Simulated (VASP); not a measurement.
```
CELL_PARAMETERS angstrom
      2.69000     0.00000     0.00000
      0.00000     2.69000     0.00000
      0.00000     0.00000     3.70000
ATOMIC_POSITIONS crystal
  Co 0.00000 0.00000 0.00000
  Pt 0.50000 0.50000 0.50000
```
Starting moments (μB, in the order of the record's atoms Co Pt): 2.0 0.0.

The base run (VASP): PBE GGA, plane waves, VASP's PBE PAW potentials (set 64). Run with 400 eV cut-off, 12×12×9 Γ-centred mesh, first-order Methfessel-Paxton smearing of 0.10 eV, potentials Co Pt.

One setting is varied; ΔE counts from the most expensive setting. The base run took about 40 core-seconds. Times come from single runs on busy shared machines, so they are rough: good to a factor of about 2.

Pressures at a finite cut-off, here 400 eV, hold a Pulay part, which wasn't tested here.

```csv
setting,cost over the base run,electronic steps,ΔE (meV/atom),pressure (GPa)
KPOINTS 1×1×1 Γ-centred mesh,about 1/10,16,-2436.4,11.62
KPOINTS 4×4×3 Γ-centred mesh,about 1/6,16,-59.0,0.79
KPOINTS 7×7×5 Γ-centred mesh,about 1/4,16,4.9,1.24
KPOINTS 5×5×4 Γ-centred mesh,about 1/4,16,44.7,2.27
KPOINTS 8×8×6 Γ-centred mesh,about 1/2,16,-6.3,1.69
base run,reference,16,2.6,1.45
KPOINTS 16×16×12 Γ-centred mesh,within a factor of 2,16,0.0,1.25
```

Left out are runs that failed, have no time on record or changed the cell.

The compound is CoPt in the L1_0 structure. The cell was not relaxed at this level.
